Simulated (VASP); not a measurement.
Method: optB88-vdW, VASP's PBE PAW potentials (set 64) (plane waves; VASP 6.6.1).

VASP input:

INCAR:
```
SYSTEM=KTaO3
PREC=Accurate; ENCUT=520; LREAL=.FALSE.
LASPH=.TRUE.
EDIFF=1E-6; NELM=100; ALGO=Normal
LMAXMIX=6
ISMEAR=0; SIGMA=0.05
GGA=BO; LUSE_VDW=.TRUE.; AGGAC=0.0
PARAM1=0.1833333333; PARAM2=0.22
IBRION=2; NSW=60; ISIF=3
EDIFFG=-0.02
LWAVE=.FALSE.; LCHARG=.FALSE.
```

File POSCAR:
```
KTaO3
1.0
  3.9900000000   0.0000000000   0.0000000000
  0.0000000000   3.9900000000   0.0000000000
  0.0000000000   0.0000000000   3.9900000000
K Ta O
1 1 3
direct
  0.0000000000   0.0000000000   0.0000000000
  0.5000000000   0.5000000000   0.5000000000
  0.5000000000   0.0000000000   0.5000000000
  0.0000000000   0.5000000000   0.5000000000
  0.5000000000   0.5000000000   0.0000000000
```

### KPOINTS
```
kpoints
0
gamma
  5 5 5
0 0 0
```

POTCAR, in this order: K_sv Ta_pv O (PBE.64 set). Program: vasp_std.

Output of the run:

**OUTCAR**
```
 ion  position               nearest neighbor table
   1  0.000  0.000  0.000-   3 2.82   4 2.82   5 2.82   3 2.82   4 2.82   4 2.82   5 2.82   4 2.82
                             3 2.82   5 2.82   3 2.82   5 2.82   2 3.46   2 3.46   2 3.46   2 3.46
   2  0.500  0.500  0.500-   3 2.00   4 2.00   5 2.00   5 2.00   3 2.00   4 2.00   1 3.46   1 3.46
                             1 3.46   1 3.46   1 3.46   1 3.46   1 3.46   1 3.46
   3  0.500  0.000  0.500-   2 2.00   2 2.00   1 2.82   1 2.82   1 2.82   1 2.82
   4  0.000  0.500  0.500-   2 2.00   2 2.00   1 2.82   1 2.82   1 2.82   1 2.82
   5  0.500  0.500  0.000-   2 2.00   2 2.00   1 2.82   1 2.82   1 2.82   1 2.82
  LATTYP: Found a simple cubic cell.
 ALAT       =     3.9900000000
 Subroutine PRICEL returns:
 Original cell was already a primitive cell.
 Subroutine GETGRP returns: Found 48 space group operations
The static configuration has the point symmetry O_h .
The dynamic configuration has the point symmetry O_h .
 Subroutine INISYM returns: Found 48 space group operations
 Subroutine IBZKPT returns following result:
 Found     10 irreducible k-points:

 Following reciprocal coordinates:
            Coordinates               Weight
  0.000000  0.000000  0.000000      1.000000
  0.200000  0.000000  0.000000      6.000000
  0.400000  0.000000  0.000000      6.000000
  0.200000  0.200000  0.000000     12.000000
  0.400000  0.200000  0.000000     24.000000
  0.400000  0.400000  0.000000     12.000000
  0.200000  0.200000  0.200000      8.000000
  0.400000  0.200000  0.200000     24.000000
  0.400000  0.400000  0.200000     24.000000
  0.400000  0.400000  0.400000      8.000000
   k-points           NKPTS =     10   k-points in BZ     NKDIM =     10   number of bands    NBANDS=     23
   number of dos      NEDOS =    301   number of ions     NIONS =      5
   total plane-waves  NPLWV =  27000
   dimension x,y,z NGX =    30 NGY =   30 NGZ =   30
   dimension x,y,z NGXF=    60 NGYF=   60 NGZF=   60
   ions per type =               1   1   3
   PREC   = accura    normal or accurate (medium, high low for compatibility)
   ISTART =      0    job   : 0-new  1-cont  2-samecut
   ICHARG =      2    charge: 1-file 2-atom 10-const
   ISPIN  =      1    spin polarized calculation?
   LNONCOLLINEAR =      F non collinear calculations
   LSORBIT =      F    spin-orbit coupling
   INIWAV =      1    electr: 0-lowe 1-rand  2-diag
   ENCUT  =  520.0 eV  38.22 Ry    6.18 a.u.   7.42  7.42  7.42*2*pi/ulx,y,z
   NELM   =    100;   NELMIN=  2; NELMDL= -5     # of ELM steps
   EDIFF  = 0.1E-05   stopping-criterion for ELM
   LREAL  =      F    real-space projection
   NLSPLINE    = F    spline interpolate recip. space projectors
   LMAXMIX     =    6 max onsite mixed and CHGCAR
   VOSKOWN=      0    Vosko Wilk Nusair interpolation
   EDIFFG = -.2E-01   stopping-criterion for IOM
   NSW    =     60    number of steps for IOM
   NBLOCK =      1;   KBLOCK =     60    inner block; outer block
   IBRION =      2    ionic relax: 0-MD 1-quasi-New 2-CG
   NFREE  =      1    steps in history (QN), initial steepest desc. (CG)
   ISIF   =      3    stress and relaxation
   ISYM   =      2    0-nonsym 1-usesym 2-fastsym
   TEIN   =    0.0    initial temperature
   TEBEG  =    0.0;   TEEND  =   0.0 temperature during run
   SMASS  =  -3.00    Nose mass-parameter (am)
   PSTRESS=    0.0 pullay stress
   NELECT =      38.0000    total number of electrons
   EFERMI =   0.00;   METHOD = LEGACY
   ISMEAR =     0;   SIGMA  =   0.05  broadening in eV -4-tet -1-fermi 0-gaus
   IALGO  =     38    algorithm
   LDIAG  =      T    sub-space diagonalisation (order eigenvalues)
   IMIX   =      4    mixing-type and parameters
     AMIX     =   0.40;   BMIX     =  1.00
     AMIX_MAG =   1.60;   BMIX_MAG =  1.00
     AMIN     =   0.10
   GGA     = BO    functional components
   VOSKOWN =     0    Vosko Wilk Nusair interpolation
   LHFCALC =     F    Hartree Fock is set to
   LHFONE  =     F    Hartree Fock one center treatment
...
```

**OSZICAR**
```
       N       E                     dE             d eps       ncg     rms          rms(c)
DAV:   1     0.338269931784E+03    0.33827E+03   -0.21835E+04   460   0.169E+03
DAV:   2    -0.245982394837E+02   -0.36287E+03   -0.35682E+03   588   0.450E+02
DAV:   3    -0.407982508230E+02   -0.16200E+02   -0.16170E+02   572   0.952E+01
DAV:   4    -0.412201178209E+02   -0.42187E+00   -0.42170E+00   809   0.128E+01
DAV:   5    -0.412224187089E+02   -0.23009E-02   -0.23009E-02   579   0.924E-01    0.360E+01
DAV:   6    -0.321497389970E+02    0.90727E+01   -0.47707E+01   570   0.483E+01    0.143E+01
DAV:   7    -0.320147412517E+02    0.13500E+00   -0.24895E+00   616   0.105E+01    0.929E+00
DAV:   8    -0.319623652768E+02    0.52376E-01   -0.40785E-01   589   0.551E+00    0.153E+00
DAV:   9    -0.319544319174E+02    0.79334E-02   -0.33251E-02   612   0.130E+00    0.272E-01
DAV:  10    -0.319537865510E+02    0.64537E-03   -0.76636E-03   656   0.632E-01    0.509E-02
DAV:  11    -0.319538380692E+02   -0.51518E-04   -0.34725E-04   665   0.152E-01    0.376E-02
DAV:  12    -0.319538536284E+02   -0.15559E-04   -0.33586E-05   674   0.482E-02    0.786E-03
DAV:  13    -0.319538534359E+02    0.19256E-06   -0.30218E-06   506   0.119E-02
   1 F= -.31953853E+02 E0= -.31953853E+02  d E =-.319539E+02
       N       E                     dE             d eps       ncg     rms          rms(c)
DAV:   1    -0.323997776250E+02   -0.44592E+00   -0.13383E+01   502   0.351E+01    0.634E+00
DAV:   2    -0.320237190164E+02    0.37606E+00   -0.13850E+00   523   0.854E+00    0.288E+00
DAV:   3    -0.319511549960E+02    0.72564E-01   -0.13173E-01   615   0.347E+00    0.126E+00
DAV:   4    -0.319409548596E+02    0.10200E-01   -0.52212E-02   681   0.150E+00    0.744E-01
DAV:   5    -0.319415289565E+02   -0.57410E-03   -0.31893E-03   746   0.326E-01    0.189E-01
DAV:   6    -0.319416220615E+02   -0.93105E-04   -0.92654E-04   677   0.195E-01    0.532E-02
DAV:   7    -0.319416128213E+02    0.92402E-05   -0.57333E-05   764   0.456E-02    0.156E-02
DAV:   8    -0.319416129543E+02   -0.13303E-06   -0.26070E-06   523   0.105E-02
   2 F= -.31941613E+02 E0= -.31941613E+02  d E =0.122405E-01
       N       E                     dE             d eps       ncg     rms          rms(c)
DAV:   1    -0.321230015576E+02   -0.18139E+00   -0.44430E+00   502   0.200E+01    0.353E+00
DAV:   2    -0.319952803722E+02    0.12772E+00   -0.46072E-01   509   0.498E+00    0.162E+00
DAV:   3    -0.319716091325E+02    0.23671E-01   -0.44961E-02   650   0.201E+00    0.575E-01
DAV:   4    -0.319691698292E+02    0.24393E-02   -0.13490E-02   667   0.800E-01    0.331E-01
DAV:   5    -0.319694805615E+02   -0.31073E-03   -0.13749E-03   732   0.221E-01    0.514E-02
DAV:   6    -0.319694812151E+02   -0.65360E-06   -0.28025E-04   709   0.116E-01    0.326E-02
DAV:   7    -0.319694889657E+02   -0.77507E-05   -0.14315E-05   665   0.266E-02    0.418E-03
DAV:   8    -0.319694887159E+02    0.24978E-06   -0.29009E-07   384   0.552E-03
   3 F= -.31969489E+02 E0= -.31969489E+02  d E =-.156353E-01
```

File OUTCAR:
```
------------------------ aborting loop because EDIFF is reached ----------------------------------------
  FORCE on cell =-STRESS in cart. coord.  units (eV):
  Direction    XX          YY          ZZ          XY          YZ          ZX
  --------------------------------------------------------------------------------------
  Total       -0.0108477     -0.0108477     -0.0108477      0.0000000      0.0000000     -0.0000000
  in kB       -0.2682639     -0.2682639     -0.2682639      0.0000000      0.0000000     -0.0000000
  external PRESSURE =      -0.2682639 kB  Pullay stress =       0.0000000 kB
  volume of cell :       64.79
      direct lattice vectors                 reciprocal lattice vectors
     4.016317104 -0.000000000  0.000000000     0.248984324  0.000000000  0.000000000
    -0.000000000  4.016317104  0.000000000     0.000000000  0.248984324  0.000000000
    -0.000000000 -0.000000000  4.016317104     0.000000000  0.000000000  0.248984324
 POSITION                                       TOTAL-FORCE (eV/Angst)
 -----------------------------------------------------------------------------------
      0.00000      0.00000      0.00000         0.000000      0.000000      0.000000
      2.00816      2.00816      2.00816        -0.000000     -0.000000      0.000000
      2.00816     -0.00000      2.00816         0.000000     -0.000000      0.000000
     -0.00000      2.00816      2.00816        -0.000000     -0.000000      0.000000
      2.00816      2.00816      0.00000         0.000000      0.000000      0.000000
 -----------------------------------------------------------------------------------
    total drift:                                0.000000      0.000000     -0.000000
  FREE ENERGIE OF THE ION-ELECTRON SYSTEM (eV)
  ---------------------------------------------------
  free  energy   TOTEN  =       -31.9694887159 eV

  energy  without entropy=      -31.9694887159  energy(sigma->0) =      -31.96948872

 reached required accuracy - stopping structural energy minimisation
```
(Selected blocks of OUTCAR.)

### CONTCAR
```
KTaO3
   1.00000000000000
     4.0163171037344352   -0.0000000000000000    0.0000000000000000
    -0.0000000000000000    4.0163171037344352    0.0000000000000000
    -0.0000000000000000   -0.0000000000000000    4.0163171037344352
  K               Ta              O
     1     1     3
Direct
     0.0000000000000000    0.0000000000000000    0.0000000000000000
     0.5000000000000000    0.5000000000000000    0.5000000000000000
     0.5000000000000000    0.0000000000000000    0.5000000000000000
     0.0000000000000000    0.5000000000000000    0.5000000000000000
     0.5000000000000000    0.5000000000000000    0.0000000000000000
```

The compound is KTaO3 in the cubic perovskite structure. This run relaxes it. Symmetry was kept, so distortions that lower it aren't found. The start is an ideal cubic cell with a = 3.99 Å.
